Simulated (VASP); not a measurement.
Input of a VASP 6.6.1 run:

The input POSCAR:

```
GdIn
1.0
    3.5697424029      0.0000000000      0.0000000000
    0.0000000000      3.5697424029      0.0000000000
    0.0000000000      0.0000000000      8.6408828348
Gd In
2 2
Direct
    0.0000000000      0.0000000000      0.0000000000
    0.0000000000      0.0000000000      0.5000000000
    0.5000000000      0.5000000000      0.2500002747
    0.5000000000      0.5000000000      0.7499997253
```

The input INCAR.step1:

```
SYSTEM = GdIn
  PREC = Accurate
  ENCUT = 520
  EDIFF = 1E-6
  ISMEAR = 0
  SIGMA = 0.05
  LREAL = .FALSE.
  LASPH = .TRUE.
  NELM = 150
  ALGO = Normal
  ISIF = 2
  LWAVE = .FALSE.
  LCHARG = .TRUE.
  ISPIN = 2
  MAGMOM = 8.08 -8.08 0 0
  LMAXMIX = 6
  LDAU = .TRUE.
  LDAUTYPE = 2
  LDAUL = 3 -1
  LDAUU = 6 0
  LDAUJ = 0 0
  LDAUPRINT = 1
  GGA = PE
  NBANDS = 43
```

Contents of KPOINTS.step1:

```
Automatic mesh
0
G
  8 8 4
  0 0 0
```

The input INCAR.step2:

```
SYSTEM = GdIn
  PREC = Accurate
  ENCUT = 520
  EDIFF = 1E-6
  ISMEAR = -5
  SIGMA = 0.05
  LREAL = .FALSE.
  LASPH = .TRUE.
  NELM = 150
  ALGO = Normal
  ISIF = 2
  LWAVE = .FALSE.
  LCHARG = .FALSE.
  ISPIN = 2
  MAGMOM = 8.08 -8.08 0 0
  LORBIT = 11
  LMAXMIX = 6
  LDAU = .TRUE.
  LDAUTYPE = 2
  LDAUL = 3 -1
  LDAUU = 6 0
  LDAUJ = 0 0
  LDAUPRINT = 1
  GGA = PE
  NBANDS = 43
  NEDOS = 2001
  ICHARG = 11
```

File KPOINTS.step2:

```
Automatic mesh
0
G
  12 12 6
  0 0 0
```

Potentials or basis: VASP PAW PBE potentials, release 64 (Gd, In_d).

Launch:

```sh
$ cat potpaw_PBE.64/Gd/POTCAR potpaw_PBE.64/In_d/POTCAR > POTCAR
$ cp INCAR.step1 INCAR
$ cp KPOINTS.step1 KPOINTS
$ mpirun -np 1 vasp_std > vasp.out
$ cp INCAR.step2 INCAR
$ cp KPOINTS.step2 KPOINTS
$ mpirun -np 1 vasp_std > vasp.out
```

Problem. Estimate the site moments.

Solution. Gd +7.07, -7.07; In +0.00 μB.

Problem. Estimate the net moment.

Solution. 0.00 μB per cell.

Eigenvalues of the final occupation matrices:
| site | spin | trace | eigenvalues |
| --- | --- | --- | --- |
| site 1 f | 1 | 6.93 | 0.99 0.99 0.99 0.99 0.99 0.99 0.99 |
| site 1 f | 2 | 0.01 | 0.00 0.00 0.00 0.00 0.00 0.00 0.00 |
| site 2 f | 1 | 0.01 | 0.00 0.00 0.00 0.00 0.00 0.00 0.00 |
| site 2 f | 2 | 6.93 | 0.99 0.99 0.99 0.99 0.99 0.99 0.99 |

Caveat: spin-orbit coupling is left out, which moves the levels of the heavy elements. The state reached can hang on the start; a lower one may exist.

Cost: the VASP run behind this (4 atoms in its input) took 41 min of wall time on one MPI rank of Intel Xeon Platinum 8488C (Sapphire Rapids). The host was shared with other jobs, which can slow a run.
